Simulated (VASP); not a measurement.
A convergence study with VASP on HgTe (zinc blende): one setting is varied, all else stays as given below, so the limit is that of these other settings. The cell's lengths are 1 % over those of the tabulated start and one atom is moved, so it is off equilibrium.

```
CELL_PARAMETERS angstrom
      0.00000     3.26230     3.26230
      3.26230     0.00000     3.26230
      3.26230     3.26230     0.00000
ATOMIC_POSITIONS crystal
  Hg 0.00000 0.00000 0.00000
  Te 0.24071 0.25929 0.25929
```

These are PBE GGA, VASP's PBE PAW potentials (set 64) (plane waves; VASP 6.6.1) values and carry that method's errors. The tightest run used: 1000 eV cut-off, 8×8×8 Γ-centred mesh, Gaussian smearing of 0.050 eV, potentials Hg Te.

Gaps are read on the run's mesh, which can miss a band edge.

```tsv
setting	E (eV/atom)	pressure (GPa)	largest force (eV/Å)	gap on the mesh (eV)	plane waves
ENCUT = 150	-0.7658	-75.81	0.235	0.017	303
ENCUT = 250	-1.8059	2.36	0.215	0.013	636
ENCUT = 350	-1.8055	2.20	0.216	0.013	1056
```

**Question.** These are the cheaper rows. Estimate the results at ENCUT = 1000, and how far the last row shown lies from them.

**Answer.** 
```tsv
quantity	tightest run	last row shown is off by
E (eV/atom)	-1.8066	0.0010
pressure (GPa)	2.44	-0.24
largest force (eV/Å)	0.216	0.000
gap on the mesh (eV)	0.013	0.000
```

Left out are rungs that failed or repeat a setting and relaxations that didn't move; long series are thinned to 24 rows.

The compound is HgTe in the zinc blende structure. The cell was not relaxed at this level, it is distorted from the ideal structure.
